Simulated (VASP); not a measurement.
# Li2As2C (C2/m) in VASP: single point with PBE

Aim: the single point of Li2As2C with PBE.

All numbers are computed with VASP 6.6.1; they aren't measurements. Logs are shortened: lines on timing, memory, paths and dates and some standing lists are left out, and cuts for length are marked.

**1. The structure**

It takes space group C2/m (No. 12, monoclinic). Conventional cell: a = 5.959 Å, b = 5.689 Å, c = 5.739 Å, α = 90.00°, β = 105.82°, γ = 90.00°. Li (site symmetry m) has 1 C at 2.24 Å as nearest neighbours. Around C (site symmetry 2/m) lie 2 As at 1.78 Å. Around As (site symmetry m) lie 1 C at 1.78 Å.

The cell was built by a generator and needn't be a form met in nature.

**2. Single point, PBE**

The input, INCAR:

```
  PREC = Accurate
  ENCUT = 520
  EDIFF = 1E-7
  ISMEAR = 0
  SIGMA = 0.01
  LREAL = F
  LASPH = T
  NELM = 60
  ALGO = Normal
  ISIF = 2
  LWAVE = F
  LCHARG = F
  GGA = PE
  NBANDS = 18
```

The input, KPOINTS:

```
regular mesh
0
Gamma
  4 8 8
```

The input, POSCAR:

```
Li2As2C
1.0
    5.7390678690      0.0000000000      0.0000000000
    0.0000000000      5.6885640140      0.0000000000
   -0.8124300960      2.8442820070      2.8665997770
Li C As
2 1 2
Direct
    0.7645384038      0.7548717504      0.4902564992
    0.2354615962      0.2451282496      0.5097435008
    0.0000000000      0.0000000000      0.0000000000
    0.2607737141      0.7546333519      0.4907332962
    0.7392262859      0.2453666481      0.5092667038
```

Potentials or basis: VASP PAW PBE potentials, release 64 (Li_sv, C, As).

Run with:

```console
$ cat potpaw_PBE.64/Li_sv/POTCAR potpaw_PBE.64/C/POTCAR potpaw_PBE.64/As/POTCAR > POTCAR
$ mpirun -np 1 vasp_std > vasp.out
```

OUTCAR:

```text
PREC = Accurate
   ENCUT = 520
   EDIFF = 1E-7
   ISMEAR = 0
   LREAL = F
   LASPH = T
   NELM = 60
   ISIF = 2
   GGA = PE

 ion  position               nearest neighbor table
   1  0.765  0.755  0.490-   3 2.24
   2  0.235  0.245  0.510-   3 2.24
   3  0.000  0.000  0.000-   4 1.78   5 1.78   1 2.24   2 2.24
   4  0.261  0.755  0.491-   3 1.78
   5  0.739  0.245  0.509-   3 1.78

  LATTYP: Found a base centered monoclinic cell.
 ALAT       =     5.9590056024
 B/A-ratio  =     0.9546163225
 C/A-ratio  =     0.9630915377
 COS(beta)  =    -0.2726730432

  Lattice vectors:

 A1 = (  -0.8124300960,   2.8442820070,   2.8665997770)
 A2 = (  -0.8124300960,  -2.8442820070,   2.8665997770)
 A3 = (   5.7390678690,   0.0000000000,   0.0000000000)

Analysis of symmetry for initial positions (statically):
=====================================================================
 Subroutine PRICEL returns:
 Original cell was already a primitive cell.

 Routine SETGRP: Setting up the symmetry group for a
 base centered monoclinic supercell.

 Subroutine GETGRP returns: Found  4 space group operations
 (whereof  4 operations were pure point group operations)
 out of a pool of  4 trial point group operations.

The static configuration has the point symmetry C_2h.

Analysis of symmetry for dynamics (positions and initial velocities):
=====================================================================
 Subroutine PRICEL returns:
 Original cell was already a primitive cell.

 Routine SETGRP: Setting up the symmetry group for a
 base centered monoclinic supercell.

 Subroutine GETGRP returns: Found  4 space group operations
 (whereof  4 operations were pure point group operations)
 out of a pool of  4 trial point group operations.

The dynamic configuration has the point symmetry C_2h.

 Subroutine INISYM returns: Found  4 space group operations
 (whereof  4 operations are pure point group operations),
 and found     1 'primitive' translations

----------------------------------------------------------------------------------------

                                     Primitive cell

  volume of cell :      93.5860
[... 87 lines left out ...]
   ISTART =      0    job   : 0-new  1-cont  2-samecut
   ICHARG =      2    charge: 1-file 2-atom 10-const
   ISPIN  =      1    spin polarized calculation?
   LNONCOLLINEAR =      F non collinear calculations
   LSORBIT =      F    spin-orbit coupling
   LASPH  =      T    aspherical Exc in radial PAW
   ENCUT  =  520.0 eV  38.22 Ry    6.18 a.u.  10.67 10.58  7.66*2*pi/ulx,y,z
   NELM   =     60;   NELMIN=  2; NELMDL= -5     # of ELM steps
   EDIFF  = 0.1E-06   stopping-criterion for ELM
   LREAL  =      F    real-space projection
   EDIFFG = 0.1E-05   stopping-criterion for IOM
   NSW    =      0    number of steps for IOM
   IBRION =     -1    ionic relax: 0-MD 1-quasi-New 2-CG
   NFREE  =      0    steps in history (QN), initial steepest desc. (CG)
   ISIF   =      2    stress and relaxation
   ISYM   =      2    0-nonsym 1-usesym 2-fastsym
   POTIM  = 0.5000    time-step for ionic-motion
   TEBEG  =    0.0;   TEEND  =   0.0 temperature during run
   PSTRESS=    0.0 pullay stress
   NELECT =      20.0000    total number of electrons
   NUPDOWN=      -1.0000    fix difference up-down
   EMIN   =  10.00;   EMAX   =-10.00  energy-range for DOS
   EFERMI =   0.00;   METHOD = LEGACY
   ISMEAR =     0;   SIGMA  =   0.01  broadening in eV -4-tet -1-fermi 0-gaus
   EFERMI_NEDOS =   21; number of points for ismear=-14 and -15
   IALGO  =     38    algorithm
   IMIX   =      4    mixing-type and parameters
     AMIX     =   0.40;   BMIX     =  1.00
     AMIX_MAG =   1.60;   BMIX_MAG =  1.00
  volume/ion in A,a.u.               =      18.72       126.31
  Fermi-wavevector in a.u.,A,eV,Ry     =   0.978771  1.849609 13.034284  0.957993
  Thomas-Fermi vector in A             =   2.109573
   LORBIT       =      0    0 simple, 1 ext, 2 COOP (PROOUT), +10 PAW based schemes
   GGA     = PE    functional components
   LHFCALC =     F    Hartree Fock is set to
   AEXX    =    0.0000 exact exchange contribution
   IVDW    =     0    specifies the selected vdW correction
   LEPSILON=     F    determine dielectric tensor
   LRPA    =     F    only Hartree local field effects (RPA)
 non-spin polarized calculation
 Gauss-broadening in eV      SIGMA  =   0.01
  energy-cutoff  :      520.00
  volume of cell :       93.59
 maximum number of plane-waves:      2541
 NGX is ok and might be reduce to    48
   NGX = 21   NGY = 21   NGZ = 15

 number of electron      19.9999999 magnetization

 Free energy of the ion-electron system (eV)
  ---------------------------------------------------
  ext. energy  EPLUGINS =         0.00000000
  ---------------------------------------------------
  free energy    TOTEN  =       -21.83003398 eV

  energy without entropy =      -21.83003398  energy(sigma->0) =      -21.83003398

 E-fermi :   2.3632     XC(G=0):  -8.6086

 val. band max:        2.3031230240   @ k =   0.5000  -0.1250   0.1250
 cond. band min:       2.9953968921   @ k =   0.5000  -0.1250   0.1250
 fundamental gap:      0.6922738680
 Fermi energy:         2.3631866484

 k-point     1 :       0.0000    0.0000    0.0000
  band No.  band energies     occupation
      1     -43.8793      2.00000
      2     -43.8777      2.00000
      3     -11.4223      2.00000
      4      -8.4484      2.00000
      5      -4.9497      2.00000
      6      -0.6368      2.00000
[... 481 lines left out ...]
      5      -4.3115      2.00000
      6      -1.2463      2.00000
[... 10 lines left out ...]
     17       9.3597      0.00000
     18       9.7939      0.00000

 [... further k-points ...]
[... 5 lines left out ...]
  --------------------------------------------------------------------------------------
  -------------------------------------------------------------------------------------
  Total        0.2546815     -0.0092761      0.4648037      0.0000000      0.0000000      0.3239915
  in kB        4.3601051     -0.1588048      7.9573620      0.0000000      0.0000000      5.5466799
  external PRESSURE =       4.0528874 kB  Pullay stress =       0.0000000 kB

 VOLUME and BASIS-vectors are now :
 -----------------------------------------------------------------------------
  energy-cutoff  :      520.00
  volume of cell :       93.59
      direct lattice vectors                 reciprocal lattice vectors
     5.739067869  0.000000000  0.000000000     0.174244324  0.000000000  0.049383013
     0.000000000  5.688564014  0.000000000     0.000000000  0.175791289 -0.174422675
    -0.812430096  2.844282007  2.866599777     0.000000000  0.000000000  0.348845349

 POSITION                                       TOTAL-FORCE (eV/Angst)
 -----------------------------------------------------------------------------------
      3.98944      5.68856      1.40537        -0.002745      0.000000      0.002223
      0.93720      2.84428      1.46123         0.002745     -0.000000     -0.002223
      0.00000      0.00000      0.00000         0.000000      0.000000      0.000000
      1.09791      5.68856      1.40674         0.121602     -0.000000      0.146421
      3.82873      2.84428      1.45986        -0.121602      0.000000     -0.146421
 -----------------------------------------------------------------------------------
    total drift:                                0.000000      0.000000      0.000000

  FREE ENERGIE OF THE ION-ELECTRON SYSTEM (eV)
  ---------------------------------------------------
  free  energy   TOTEN  =       -21.8300339759 eV

  energy  without entropy=      -21.8300339759  energy(sigma->0) =      -21.83003398
```

Run time: 2.4 min. Hardware: 1 thread of AMD EPYC 7R43 (Zen 3), shared host; peak memory 0.26 GiB.

What came out:

```
Free energy            : -21.8300 eV
Largest force          : 0.190 eV/Å
Band gap on the k mesh : 0.69 eV, direct
```

Forces on the atoms (eV/Å):
```
Li  -0.003  0.000  0.002
Li   0.003  0.000 -0.002
C    0.000  0.000  0.000
As   0.122  0.000  0.146
As  -0.122  0.000 -0.146
```

Caveat: the cutoff is under 1.25 times the usual one of these potentials, so pressure, stress and relaxed cells hold a basis-set (Pulay) error.
